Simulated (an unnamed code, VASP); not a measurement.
# HfTe: VASP beside the unnamed code

```
CELL_PARAMETERS angstrom
0.00000 2.87466 2.87466
2.87466 0.00000 2.87466
2.87466 2.87466 0.00000
ATOMIC_POSITIONS crystal
Hf 0.00000 0.00000 0.00000
Te 0.50000 0.50000 0.50000
```

The cell comes from a database or a generator and needn't be the stable form of this composition.

Alike in both runs: functional PBEsol; k mesh 12 × 12 × 12; occupations gaussian, width 0.1 eV; no spin polarisation.

The unnamed code relaxed the structure, and its values are those at the end. VASP's run is a single point on that final structure, the one shown.

|  | VASP | unnamed code |
| --- | --- | --- |
| version | VASP 6.6.1 | unnamed code |
| potentials or method | VASP PAW PBE potentials, release 64 (Hf_pv, Te) | scalar-relativistic, plane waves, PAW |
| plane-wave cutoff (eV) | 520 | 420 |
| valence electrons in the cell | 16 | 42 |

|  | VASP | unnamed code | unnamed code less VASP |
| --- | --- | --- | --- |
| gap on the k mesh at the Fermi level (eV) | none | none | - |
| pressure (GPa) | -0.2 | 0.0 | +0.17 |

A gap of «none» marks a metal or a gap that the smearing closes. The two sets of potentials don't hold the same shells in valence.

Caveats: the PAW data sets were made with another functional, which shifts forces and pressure a little (VASP). The runs have no spin-orbit coupling, so splittings on Hf, Te are missing.
